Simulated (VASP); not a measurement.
# A VASP study of In2Ni3Se2 (rev-vdW-DF2 + U): structure first, properties next, part 3 of 7

Aim: relax In2Ni3Se2, then compute properties on the relaxed cell. The start is a computed cell from the Materials Project.

VASP 6.6.1; rev-vdW-DF2, DFT+U (Ni d 3 eV), spin-polarised from a ferromagnetic start; plane waves and PAW (In_d, Ni, Se).

Still holding for the runs below: The k-mesh is coarse for a metal.

So far. Step 2 (Relaxing cell and atoms (rev-vdW-DF2 + U)): It ends with a largest force of 0.001 eV/Å and a pressure of 0.00 GPa. The relaxed cell has a = 5.389, c = 14.203 Å (conventional setting).

### Step 3. Density, ELF and potential (rev-vdW-DF2 + U)

A single point on the relaxed cell gives a clean self-consistent state, with density, ELF and potential written out.

INCAR

```
SYSTEM = In2Ni3Se2
PREC = Accurate
ENCUT = 400
EDIFF = 1E-06
NELM = 100
ISMEAR = 0
SIGMA = 0.05
LREAL = .FALSE.
ALGO = Normal
GGA = MK
AGGAC = 0
LUSE_VDW = .TRUE.
PARAM1 = 0.1234
PARAM2 = 0.711357
ZAB_VDW = -1.8867
LASPH = .TRUE.
NBANDS = 47
ISPIN = 2
MAGMOM = 0 0 1 1 1 0 0
LDAU = .TRUE.
LDAUTYPE = 2
LDAUL = -1 2 -1
LDAUU = 0 3 0
LDAUJ = 0 0 0
LDAUPRINT = 1
LMAXMIX = 4
LORBIT = 11
LWAVE = .FALSE.
LCHARG = .TRUE.
ISIF = 2
LELF = .TRUE.
LVHAR = .TRUE.
```

POSCAR

```
In2Ni3Se2
1.0
    2.6943222680      1.5555676867      4.7342206087
   -2.6943222680      1.5555676867      4.7342206087
    0.0000000000     -3.1111353734      4.7342206087
In Ni Se
2 3 2
Direct
    0.0000000000      0.0000000000      0.0000000000
    0.5000000000      0.5000000000      0.5000000000
    0.0000000000      0.0000000000      0.5000000000
    0.0000000000      0.5000000000      0.0000000000
    0.5000000000      0.0000000000      0.0000000000
    0.2827300092      0.2827300092      0.2827300092
    0.7172699908      0.7172699908      0.7172699908
```

KPOINTS

```
Automatic mesh
0
Gamma
5 5 5
0 0 0
```

The projector-augmented-wave data sets are In_d, Ni and Se (PBE family, release 64).

Launch:

```console
> mpirun -np 4 vasp_std
```

The log of the run:

```text
[banner, memory and clock lines left out]
running    4 mpi-ranks, on    1 nodes
 distrk:  each k-point on    4 cores,    1 groups
 distr:  one band on    1 cores,    4 groups

 POSCAR found type information on POSCAR InNiSe
 POSCAR found :  3 types and       7 ions
 [... a notice as in an earlier step ...]

 [... a notice as in an earlier step ...]

 LDA part: xc-table for (Slater+PW92), standard interpolation
|                                                                             |
|           W    W    AA    RRRRR   N    N  II  N    N   GGGG   !!!           |
|           W    W   A  A   R    R  NN   N  II  NN   N  G    G  !!!           |
|           W    W  A    A  R    R  N N  N  II  N N  N  G       !!!           |
|           W WW W  AAAAAA  RRRRR   N  N N  II  N  N N  G  GGG   !            |
|           WW  WW  A    A  R   R   N   NN  II  N   NN  G    G                |
|           W    W  A    A  R    R  N    N  II  N    N   GGGG   !!!           |
|                                                                             |
|     The number of bands has been changed from the values supplied in        |
|     The orbitals not found in the WAVECAR file will be initialized with     |
|     random numbers, which is usually adequate. For correlated               |
|     calculations, however, you should redo the groundstate calculation.     |
|     I found NBANDS = 47. Now, NBANDS = 48.                                  |
|                                                                             |

 POSCAR, INCAR and KPOINTS ok, starting setup
 FFT: planning ... GRIDC
 FFT: planning ... GRID_SOFT
 FFT: planning ... GRID
 WAVECAR not read
 entering main loop
       N       E                     dE             d eps       ncg     rms          rms(c)
DAV:   1     0.601118679611E+03    0.60112E+03   -0.25049E+04  3680   0.154E+03
DAV:   2     0.650863982558E+02   -0.53603E+03   -0.51094E+03  3656   0.400E+02
DAV:   3    -0.765309832737E+01   -0.72739E+02   -0.70436E+02  4080   0.164E+02
DAV:   4    -0.110277552143E+02   -0.33747E+01   -0.33542E+01  4272   0.362E+01
DAV:   5    -0.111602541964E+02   -0.13250E+00   -0.13246E+00  5496   0.684E+00    0.152E+01
DAV:   6    -0.119916999289E+02   -0.83145E+00   -0.11199E+01  4344   0.441E+01    0.132E+01
DAV:   7    -0.102546679354E+02    0.17370E+01   -0.55114E+00  4728   0.356E+01    0.526E+00
DAV:   8    -0.102314703535E+02    0.23198E-01   -0.85883E-01  4920   0.750E+00    0.199E+00
DAV:   9    -0.102406335229E+02   -0.91632E-02   -0.19510E-01  4104   0.453E+00    0.868E-01
DAV:  10    -0.102424779361E+02   -0.18444E-02   -0.21545E-02  5048   0.126E+00    0.599E-01
DAV:  11    -0.102442377589E+02   -0.17598E-02   -0.71825E-03  4752   0.789E-01    0.287E-01
DAV:  12    -0.102445844202E+02   -0.34666E-03   -0.17273E-03  4792   0.428E-01    0.110E-01
DAV:  13    -0.102446792978E+02   -0.94878E-04   -0.46920E-04  4440   0.143E-01    0.668E-02
DAV:  14    -0.102447035798E+02   -0.24282E-04   -0.59428E-05  3976   0.646E-02    0.298E-02
DAV:  15    -0.102447139625E+02   -0.10383E-04   -0.31687E-05  4520   0.536E-02    0.906E-03
DAV:  16    -0.102447158696E+02   -0.19072E-05   -0.71387E-06  3784   0.186E-02    0.599E-03
DAV:  17    -0.102447166742E+02   -0.80459E-06   -0.17192E-06  2288   0.994E-03
   1 F= -.10244717E+02 E0= -.10243126E+02  d E =-.318167E-02  mag=     0.0140
```

It took 75 s on 4 MPI ranks of AMD EPYC 9R14 (Zen 4), shared host; peak memory 1.2 GiB.

From OUTCAR (step 3):

```text
  LATTYP: Found a trigonal (rhomboedric) cell.
 ALAT       =     5.6649808547
 COS(alpha) =     0.5475900128

The static configuration has the point symmetry D_3d.

 Found     19 irreducible k-points:

   k-points           NKPTS =     19   k-points in BZ     NKDIM =     19   number of bands    NBANDS=     48

   ENCUT  =  400.0 eV  29.40 Ry    5.42 a.u.   9.24  9.24  9.24*2*pi/ulx,y,z

   NELECT =      68.0000    total number of electrons

atom =   3  type =  2  l = 2

 onsite density matrix

spin component  1

  0.8848 -0.0000  0.0000  0.0103  0.0000
 -0.0000  0.7887 -0.0511  0.0000  0.0382
  0.0000 -0.0511  0.8614 -0.0000  0.0397
  0.0103  0.0000 -0.0000  0.9187 -0.0000
  0.0000  0.0382  0.0397 -0.0000  0.8793

spin component  2

  0.8848 -0.0000  0.0000  0.0102 -0.0000
 -0.0000  0.7877 -0.0532  0.0000  0.0390
  0.0000 -0.0532  0.8581 -0.0000  0.0409
  0.0102  0.0000 -0.0000  0.9186 -0.0000
 -0.0000  0.0390  0.0409 -0.0000  0.8786

 occupancies and eigenvectors

  o =  0.7382  v =  0.0000  0.0000  0.0000  0.0000  0.0000  0.0000 -0.8001 -0.4784 -0.0000  0.3620      0.0000  0.0000  0.0000  0.0000  0.0000  0.0000  0.0000  0.0000  0.0000  0.0000
  o =  0.7422  v = -0.0000  0.8080  0.4662  0.0000 -0.3602  0.0000  0.0000  0.0000  0.0000  0.0000      0.0000  0.0000  0.0000  0.0000  0.0000  0.0000  0.0000  0.0000  0.0000  0.0000
  o =  0.8756  v =  0.0000  0.0000  0.0000  0.0000  0.0000  0.0000  0.5993 -0.6096  0.0000  0.5189      0.0000  0.0000  0.0000  0.0000  0.0000  0.0000  0.0000  0.0000  0.0000  0.0000
  o =  0.8761  v = -0.0000  0.5885 -0.6096  0.0000  0.5311  0.0000  0.0000  0.0000  0.0000  0.0000      0.0000  0.0000  0.0000  0.0000  0.0000  0.0000  0.0000  0.0000  0.0000  0.0000
  o =  0.8819  v =  0.9628  0.0000 -0.0000 -0.2703  0.0000  0.0000  0.0000  0.0000  0.0000  0.0000      0.0000  0.0000  0.0000  0.0000  0.0000  0.0000  0.0000  0.0000  0.0000  0.0000
  o =  0.8819  v =  0.0000  0.0000  0.0000  0.0000  0.0000 -0.9632 -0.0000  0.0000  0.2690 -0.0000      0.0000  0.0000  0.0000  0.0000  0.0000  0.0000  0.0000  0.0000  0.0000  0.0000
  o =  0.9106  v =  0.0000  0.0000  0.0000  0.0000  0.0000  0.0000 -0.0276  0.6321  0.0000  0.7744      0.0000  0.0000  0.0000  0.0000  0.0000  0.0000  0.0000  0.0000  0.0000  0.0000
  o =  0.9111  v = -0.0000 -0.0281  0.6411 -0.0000  0.7670  0.0000  0.0000  0.0000  0.0000  0.0000      0.0000  0.0000  0.0000  0.0000  0.0000  0.0000  0.0000  0.0000  0.0000  0.0000
  o =  0.9215  v =  0.0000  0.0000  0.0000  0.0000  0.0000  0.2690 -0.0000  0.0000  0.9632 -0.0000      0.0000  0.0000  0.0000  0.0000  0.0000  0.0000  0.0000  0.0000  0.0000  0.0000
  o =  0.9216  v =  0.2703 -0.0000  0.0000  0.9628 -0.0000  0.0000  0.0000  0.0000  0.0000  0.0000      0.0000  0.0000  0.0000  0.0000  0.0000  0.0000  0.0000  0.0000  0.0000  0.0000

atom =   4  type =  2  l = 2

 onsite density matrix

spin component  1

  0.8807 -0.0121  0.0344  0.0312  0.0024
 -0.0121  0.8862  0.0255  0.0563  0.0173
  0.0344  0.0255  0.8614 -0.0442 -0.0198
  0.0312  0.0563 -0.0442  0.8212 -0.0121
  0.0024  0.0173 -0.0198 -0.0121  0.8834

spin component  2

  0.8802 -0.0125  0.0355  0.0318  0.0027
 -0.0125  0.8859  0.0266  0.0567  0.0174
  0.0355  0.0266  0.8581 -0.0461 -0.0205
  0.0318  0.0567 -0.0461  0.8204 -0.0125
  0.0027  0.0174 -0.0205 -0.0125  0.8832

 occupancies and eigenvectors

  o =  0.7382  v =  0.0000  0.0000  0.0000  0.0000  0.0000 -0.3135 -0.4000  0.4784  0.6929  0.1810      0.0000  0.0000  0.0000  0.0000  0.0000  0.0000  0.0000  0.0000  0.0000  0.0000
  o =  0.7422  v = -0.3119 -0.4040  0.4662  0.6998  0.1801  0.0000  0.0000  0.0000  0.0000  0.0000      0.0000  0.0000  0.0000  0.0000  0.0000  0.0000  0.0000  0.0000  0.0000  0.0000
  o =  0.8756  v =  0.0000  0.0000  0.0000  0.0000  0.0000  0.4494 -0.2996 -0.6096  0.5190 -0.2595      0.0000  0.0000  0.0000  0.0000  0.0000  0.0000  0.0000  0.0000  0.0000  0.0000
  o =  0.8761  v =  0.4599 -0.2942 -0.6096  0.5096 -0.2655  0.0000  0.0000  0.0000  0.0000  0.0000      0.0000  0.0000  0.0000  0.0000  0.0000  0.0000  0.0000  0.0000  0.0000  0.0000
  o =  0.8819  v =  0.4814 -0.2341 -0.0000 -0.1351  0.8338  0.0000  0.0000  0.0000  0.0000  0.0000      0.0000  0.0000  0.0000  0.0000  0.0000  0.0000  0.0000  0.0000  0.0000  0.0000
  o =  0.8819  v =  0.0000  0.0000  0.0000  0.0000  0.0000  0.4816 -0.2329 -0.0000 -0.1345  0.8341      0.0000  0.0000  0.0000  0.0000  0.0000  0.0000  0.0000  0.0000  0.0000  0.0000
  o =  0.9106  v =  0.0000  0.0000  0.0000  0.0000  0.0000 -0.6707 -0.0138 -0.6321  0.0239  0.3872      0.0000  0.0000  0.0000  0.0000  0.0000  0.0000  0.0000  0.0000  0.0000  0.0000
  o =  0.9111  v = -0.6642 -0.0140 -0.6411  0.0243  0.3835  0.0000  0.0000  0.0000  0.0000  0.0000      0.0000  0.0000  0.0000  0.0000  0.0000  0.0000  0.0000  0.0000  0.0000  0.0000
  o =  0.9215  v =  0.0000  0.0000  0.0000  0.0000  0.0000 -0.1345 -0.8341  0.0000 -0.4816 -0.2329      0.0000  0.0000  0.0000  0.0000  0.0000  0.0000  0.0000  0.0000  0.0000  0.0000
  o =  0.9216  v = -0.1351 -0.8338  0.0000 -0.4814 -0.2341  0.0000  0.0000  0.0000  0.0000  0.0000      0.0000  0.0000  0.0000  0.0000  0.0000  0.0000  0.0000  0.0000  0.0000  0.0000

atom =   5  type =  2  l = 2

 onsite density matrix

spin component  1

  0.8807  0.0121 -0.0344  0.0312 -0.0024
  0.0121  0.8862  0.0255 -0.0563  0.0173
 -0.0344  0.0255  0.8614  0.0442 -0.0198
  0.0312 -0.0563  0.0442  0.8212  0.0121
 -0.0024  0.0173 -0.0198  0.0121  0.8834

spin component  2

  0.8802  0.0125 -0.0355  0.0318 -0.0027
  0.0125  0.8859  0.0266 -0.0567  0.0174
 -0.0355  0.0266  0.8581  0.0461 -0.0205
  0.0318 -0.0567  0.0461  0.8204  0.0125
 -0.0027  0.0174 -0.0205  0.0125  0.8832

 occupancies and eigenvectors

  o =  0.7382  v =  0.0000  0.0000  0.0000  0.0000  0.0000  0.3135 -0.4000  0.4784 -0.6929  0.1810      0.0000  0.0000  0.0000  0.0000  0.0000  0.0000  0.0000  0.0000  0.0000  0.0000
  o =  0.7422  v =  0.3119 -0.4040  0.4662 -0.6998  0.1801  0.0000  0.0000  0.0000  0.0000  0.0000      0.0000  0.0000  0.0000  0.0000  0.0000  0.0000  0.0000  0.0000  0.0000  0.0000
  o =  0.8756  v =  0.0000  0.0000  0.0000  0.0000  0.0000 -0.4494 -0.2996 -0.6096 -0.5190 -0.2595      0.0000  0.0000  0.0000  0.0000  0.0000  0.0000  0.0000  0.0000  0.0000  0.0000
  o =  0.8761  v = -0.4599 -0.2942 -0.6096 -0.5096 -0.2655  0.0000  0.0000  0.0000  0.0000  0.0000      0.0000  0.0000  0.0000  0.0000  0.0000  0.0000  0.0000  0.0000  0.0000  0.0000
  o =  0.8819  v = -0.4814 -0.2341 -0.0000  0.1351  0.8338  0.0000  0.0000  0.0000  0.0000  0.0000      0.0000  0.0000  0.0000  0.0000  0.0000  0.0000  0.0000  0.0000  0.0000  0.0000
  o =  0.8819  v =  0.0000  0.0000  0.0000  0.0000  0.0000 -0.4816 -0.2329 -0.0000  0.1345  0.8341      0.0000  0.0000  0.0000  0.0000  0.0000  0.0000  0.0000  0.0000  0.0000  0.0000
  o =  0.9106  v =  0.0000  0.0000  0.0000  0.0000  0.0000 -0.6707  0.0138  0.6321  0.0239 -0.3872      0.0000  0.0000  0.0000  0.0000  0.0000  0.0000  0.0000  0.0000  0.0000  0.0000
  o =  0.9111  v = -0.6642  0.0140  0.6411  0.0243 -0.3835  0.0000  0.0000  0.0000  0.0000  0.0000      0.0000  0.0000  0.0000  0.0000  0.0000  0.0000  0.0000  0.0000  0.0000  0.0000
  o =  0.9215  v =  0.0000  0.0000  0.0000  0.0000  0.0000 -0.1345  0.8341 -0.0000 -0.4816  0.2329      0.0000  0.0000  0.0000  0.0000  0.0000  0.0000  0.0000  0.0000  0.0000  0.0000
  o =  0.9216  v = -0.1351  0.8338 -0.0000 -0.4814  0.2341  0.0000  0.0000  0.0000  0.0000  0.0000      0.0000  0.0000  0.0000  0.0000  0.0000  0.0000  0.0000  0.0000  0.0000  0.0000

 E-fermi :   7.7709

 spin component 1
 k-point     1 :       0.0000    0.0000    0.0000
  band No.  band energies     occupation
    ...
     33       6.5194      1.00000
     34       6.9544      1.00000
     35       7.2984      1.00000
     36       7.2984      1.00000
     37       7.7709      0.50048
     38       8.2337      0.00000
     39      11.6207      0.00000
     40      11.6207      0.00000
     41      13.0278      0.00000
     42      13.0278      0.00000
    ...

 k-point     2 :       0.2000    0.0000    0.0000
  band No.  band energies     occupation
    ...
     31       6.1807      1.00000
     32       6.4782      1.00000
     33       6.8523      1.00000
     34       7.3041      1.00000
     35       7.5690      1.00000
     36       7.9208      0.00001
     37       8.5001      0.00000
     38       9.5458      0.00000
     39      11.7458      0.00000
     40      11.8630      0.00000
    ...

 k-point     3 :       0.4000   -0.0000    0.0000
  band No.  band energies     occupation
    ...
     30       6.1331      1.00000
     31       6.2678      1.00000
     32       6.3283      1.00000
     33       7.4099      1.00000
     34       7.5268      1.00000
     35       8.1631      0.00000
     36       8.9720      0.00000
     37       9.3300      0.00000
     38      10.5070      0.00000
     39      11.3094      0.00000
    ...

 k-point     4 :       0.2000    0.2000    0.0000
  band No.  band energies     occupation
    ...
     30       6.2077      1.00000
     31       6.3642      1.00000
     32       6.4351      1.00000
     33       6.6254      1.00000
     34       7.0155      1.00000
     35       8.0941      0.00000
     36       8.5503      0.00000
     37       8.6944      0.00000
     38       9.3853      0.00000
     39      11.2848      0.00000
    ...

Total vdW correction in eV:     11.0383130

  Total       -0.0281894     -0.0281894     -0.0272242      0.0000000     -0.0000000     -0.0000000
  in kB       -0.3793657     -0.3793657     -0.3663766      0.0000000     -0.0000000     -0.0000000
  external PRESSURE =      -0.3750360 kB  Pullay stress =       0.0000000 kB

 POSITION                                       TOTAL-FORCE (eV/Angst)
 -----------------------------------------------------------------------------------
      0.00000      0.00000      0.00000         0.000000      0.000000      0.000000
      0.00000      0.00000      7.10133        -0.000000      0.000000     -0.000000
      0.00000     -1.55557      2.36711        -0.000000     -0.000000     -0.000000
     -1.34716      0.77778      2.36711        -0.000000     -0.000000      0.000000
      1.34716      0.77778      2.36711         0.000000      0.000000     -0.000000
      0.00000      0.00000      4.01552         0.000000      0.000000     -0.000234
      0.00000      0.00000     10.18714         0.000000     -0.000000      0.000234
 -----------------------------------------------------------------------------------
    total drift:                               -0.000000      0.000000     -0.000000

  FREE ENERGIE OF THE ION-ELECTRON SYSTEM (eV)
  ---------------------------------------------------
  free  energy   TOTEN  =       -10.2447166742 eV

  energy  without entropy=      -10.2415350052  energy(sigma->0) =      -10.24312584

Total vdW correction in eV:     11.0383228

 total charge
# of ion       s       p       d       tot
------------------------------------------
    1        0.900   0.517   9.881  11.298
    2        0.938   0.579   9.882  11.400
    3        0.415   0.465   8.629   9.509
    4        0.415   0.465   8.629   9.509
    5        0.415   0.465   8.629   9.509
    6        1.468   2.342   0.082   3.893
    7        1.468   2.342   0.082   3.893
--------------------------------------------------
tot          6.020   7.175  45.813  59.009

 magnetization (x)
# of ion       s       p       d       tot
------------------------------------------
    1       -0.000   0.000  -0.000  -0.000
    2        0.001  -0.001   0.000   0.001
    3        0.000  -0.000   0.005   0.005
    4        0.000  -0.000   0.005   0.005
    5        0.000  -0.000   0.005   0.005
    6        0.000   0.000   0.000   0.001
    7        0.000   0.000   0.000   0.001
--------------------------------------------------
tot          0.001  -0.000   0.015   0.016

[... 3 parts as in an earlier step ...]

[... 11 further parts left out ...]
```

With spin, VASP writes an ELF for each channel.

This step gave:

```
electronic steps                                  : 17
bands                                             : 48
free energy (TOTEN)                               : -10.24 eV
energy at zero smearing                           : -10.24 eV
pressure                                          : -0.03750 GPa
moment of the cell, from the last line of the log : 0.014 μB
```

Valence electrons inside each PAW sphere by angular momentum. Sphere charges, by row:

```
atom  s (e)  p (e)  d (e)  tot (e)
 In1    0.9  0.517  9.881     11.3
 In2  0.938  0.579  9.882     11.4
 Ni3  0.415  0.465  8.629    9.509
 Ni4  0.415  0.465  8.629    9.509
 Ni5  0.415  0.465  8.629    9.509
 Se6  1.468  2.342  0.082    3.893
 Se7  1.468  2.342  0.082    3.893
```

Valence density in the ac plane of the conventional cell at fractional y = 0.000, with atoms of In and Ni and Se within 0.2 Å of it. It is the smooth field of the valence electrons, not physical close to the nuclei.

Ten steps, logarithmic in the rise over the least value, from '0' (0.04 × 1e0 e/Å³) to '9' (9.92 × 1e0 e/Å³), each cell a mean:
```
974210010001368
432111111111234
122222111122222
223443222234322
333333212233333
443321111112344
044310000012342
443210011001344
332100111100123
211001122110011
642112455321235
985224899632379
974224798522368
432112343211124
211001121100011
432100111101234
344210000001344
244311000012343
443322111122344
223443222234332
122333212233322
222221111112222
653111111111245
985210000001379
```
Columns run along a (5.4 Å), rows up along c (14.2 Å), edges of the conventional cell, whose origin can differ from the input's. Atoms in or near the plane, at fractional coordinates: In at (0.00, 0.00), In at (0.00, 0.50), Ni at (0.50, 0.50), Se at (0.00, 0.28), Se at (0.00, 0.72).

ELF of up spins in the ac plane of the conventional cell at fractional y = 0.000, with atoms of In and Ni and Se within 0.2 Å of it. It is the smooth field of the valence electrons, not physical close to the nuclei.

Ten even steps from '0' (0.01) to '9' (0.86), each cell a mean:
```
013211111111320
333221121112233
332222222222223
222122232221222
542222233222234
887422222223688
689731111125897
999620111114899
885201222101378
221112233210112
222222211222222
013321000122320
013322000122320
222222222221222
431001233210123
997311122101589
899721111114898
689631111125897
775322222222477
332222233222223
222222222222222
332222222222233
233211111112232
013210010011320
```
Columns run along a (5.4 Å), rows up along c (14.2 Å), edges of the conventional cell, whose origin can differ from the input's. Atoms in or near the plane, at fractional coordinates: In at (0.00, 0.00), In at (0.00, 0.50), Ni at (0.50, 0.50), Se at (0.00, 0.28), Se at (0.00, 0.72).

Electrostatic potential energy in the ac plane of the conventional cell at fractional y = 0.000, with atoms of In and Ni and Se within 0.2 Å of it. With pseudopotentials it is smooth inside the atoms' cores, unlike the true potential.

Ten even steps from '_' (-73 eV) to '@' (3 eV), each cell a mean:
```
__..**@@@@@@@@@@@@@@@@@@%%--__
**%%@@@@@@@@@@@@@@@@@@@@@@%%##
@@@@@@@@@@@@@@@@@@@@@@@@@@@@@@
@@@@@@%%%%@@@@@@@@@@%%%%%%@@@@
@@@@@@%%%%@@@@@@@@@@%%%%%%@@@@
==**%%@@@@@@@@@@@@@@@@@@@@##++
**--**@@@@@@@@@@@@@@@@@@%%--==
====##@@@@@@@@@@@@@@@@@@@@**==
%%@@@@@@@@@@@@@@@@@@@@@@@@@@@@
@@@@@@@@@@@@@@@@@@@@@@@@@@@@@@
==**%%@@@@@@%%####@@@@@@@@##++
____++@@@@%%--__..**@@@@##::__
__..**@@@@%%==..::##@@@@%%--__
**##@@@@@@@@@@%%%%@@@@@@@@%%##
@@@@@@@@@@@@@@@@@@@@@@@@@@@@@@
##%%@@@@@@@@@@@@@@@@@@@@@@@@##
==--##@@@@@@@@@@@@@@@@@@%%====
++--**@@@@@@@@@@@@@@@@@@%%====
**##%%@@@@@@@@@@@@@@@@@@@@%%**
@@@@%%%%%%@@@@@@@@@@%%%%%%@@@@
@@@@@@%%%%@@@@@@@@@@%%%%%%@@@@
@@@@@@@@@@@@@@@@@@@@@@@@@@@@@@
==**%%@@@@@@@@@@@@@@@@@@@@##++
____++@@@@@@@@@@@@@@@@@@##::__
```
Columns run along a (5.4 Å; values clipped at the 3rd and 97th percentile), rows up along c (14.2 Å), edges of the conventional cell, whose origin can differ from the input's. Atoms in or near the plane, at fractional coordinates: In at (0.00, 0.00), In at (0.00, 0.50), Ni at (0.50, 0.50), Se at (0.00, 0.28), Se at (0.00, 0.72).

In this run the pressure is -0.04 GPa, small enough to go on.

[end of part 3 of 7]

[Lines on the potential files, build, host, timing and source positions are cut from VASP's logs without a mark.]

[Logs are printed without paths, hosts, clocks, repeated set-up lines and the standing remarks that a program may print on its own settings, such as how far it seeks lower states.]

[Hosts, paths, dates, database ids (printed as entryN), source tags and the programs' standing remarks are cut or masked in the printed files.]

[A measured line is paired with the nearest computed mode of its activity, which favours agreement.]

[In band tables of VASP the shares of atoms and orbitals are scaled to a sum of 1 inside the atoms' spheres.]
